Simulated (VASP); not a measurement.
Here is the system:

```
CELL_PARAMETERS angstrom
      3.62772     0.00000     0.00000
      0.00000     5.92404     0.00000
      0.00000     0.00000    25.01049
ATOMIC_POSITIONS crystal
  Na 0.66667 0.75000 0.32906
  Na 0.00000 0.25000 0.39744
  Na 0.33333 0.75000 0.46581
  Na 0.66667 0.25000 0.53419
  Na 0.00000 0.75000 0.60256
  Na 0.33333 0.25000 0.67094
```

Computed with PBE GGA, VASP's PBE PAW potentials (set 64) (plane waves; VASP). Numerical set-up: PREC = Normal, EDIFF = 1E-5, 400 eV cut-off, 8×5×1 Γ-centred mesh, first-order Methfessel-Paxton smearing of 0.10 eV, potentials Na_pv.

Task: The ions are relaxed. Which structure does the run end with?

Result: 
```
CELL_PARAMETERS angstrom
      3.62772     0.00000     0.00000
      0.00000     5.92404     0.00000
      0.00000     0.00000    25.01049
ATOMIC_POSITIONS crystal
  Na 0.61651 0.75000 0.33904
  Na 0.06188 0.25000 0.39395
  Na 0.31031 0.75000 0.47047
  Na 0.68969 0.25000 0.52953
  Na 0.93812 0.75000 0.60605
  Na 0.38349 0.25000 0.66096
```

Task: How much energy does the relaxation gain?

Result: The energy (σ→0) changes by -6.1 meV/atom, in 11 ionic steps.

| step | E(σ→0) (eV) | max force (eV/Å) | pressure (GPa) | volume (Å³) |
|---|---|---|---|---|
| 1 | -7.2131 | 0.090 | -0.16 | 537.49 |
| 2 | -7.2144 | 0.083 | -0.15 | 537.49 |
| 3 | -7.2176 | 0.065 | -0.13 | 537.49 |
| 4 | -7.2224 | 0.051 | -0.17 | 537.49 |
| 5 | -7.2284 | 0.040 | -0.12 | 537.49 |
| 6 | -7.2219 | 0.133 | -0.10 | 537.49 |
| 7 | -7.2292 | 0.067 | -0.20 | 537.49 |
| 8 | -7.2324 | 0.057 | -0.12 | 537.49 |
| 9 | -7.2399 | 0.048 | -0.09 | 537.49 |
| 10 | -7.2461 | 0.042 | -0.04 | 537.49 |
| 11 | -7.2498 | 0.028 | -0.05 | 537.49 |

The cell is a thin slab with vacuum, built from Na (bcc): (211) face.
